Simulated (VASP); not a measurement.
VASP runs on PdAu3 (atoms displaced from the space group 139 structure) share one base input (PBEsol GGA, plane waves, VASP's PBE PAW potentials (set 64)) and change the settings named in each case.

**POSCAR**
```
PdAu3
8.00530
 -0.2564051316   0.2564051316   0.5000000000
  0.2564051316  -0.2564051316   0.5000000000
  0.2564051316   0.2564051316  -0.5000000000
Pd Au
1 3
direct
 -0.0306080000   0.0036940000  -0.0135890000
  0.7670960000   0.2285060000   0.4929120000
  0.2608740000   0.7677480000   0.5268250000
  0.5026380000   0.5000530000  -0.0061480000
```

INCAR:
```
! general
SYSTEM   =  PdAu3
PREC     =  Accurate
ENCUT    =  300   ! plane-wave cut-off (eV)
LREAL    =  .FALSE.
LASPH    =  .TRUE.   ! aspherical one-centre terms

! electronic loop
EDIFF    =  1E-6
NELM     =  100
ALGO     =  Normal
LMAXMIX  =  6   ! l cut-off of mixed one-centre charges

! smearing
ISMEAR   =  0
SIGMA    =  0.05   ! width (eV)

! functional
GGA      =  PS   ! PBEsol

! ions
ISIF     =  2   ! forces and stress, cell fixed

! output
LWAVE    =  .FALSE.
LCHARG   =  .FALSE.
```

KPOINTS:
```
Automatic mesh
0
Gamma
5 5 6
0 0 0
```

POTCAR, in this order: Pd Au (PBE.64 set). Program: vasp_std.

| change | E(σ→0) (eV/atom) | pressure (GPa) | largest force (eV/Å) | −TS (eV) |
|---|---|---|---|---|
| base run | -4.4752 | -4.35 | 1.043 | -0.0037 |
| GGA removed, POTCAR Pd Au (LDA.64 set) | -4.9823 | -8.49 | 0.977 | -0.0036 |
| GGA_COMPAT = .FALSE., LNONCOLLINEAR = .TRUE., LSORBIT = .TRUE., MAGMOM = 0.0 0.0 0.0 0.0 0.0 0.0 0.0 0.0 0.0 0.0 0.0 0.0, program vasp_ncl | -4.7101 | -5.25 | 1.024 | -0.0036 |
| KPOINTS 4×4×4 Γ-centred mesh | -4.4664 | -4.59 | 1.001 | -0.0043 |
 Energies of different potentials or functionals have different zeros.  Unless said otherwise, spin-orbit coupling is left out, though it shifts the bands of the heavy elements here. At 300 eV the pressure can carry a Pulay error.

Left out are runs that ran out of time, are held back, or changed the cell or the kind of run, fixed moments of cells without a moment, rows past the twelfth, gaps on odd meshes, pressures of charged cells and columns that move by less than the noise.

The structure comes from a computed database's PdAu3 entry; how it stands against other phases isn't given here. The cell was not relaxed at this level, its atoms were moved at random.
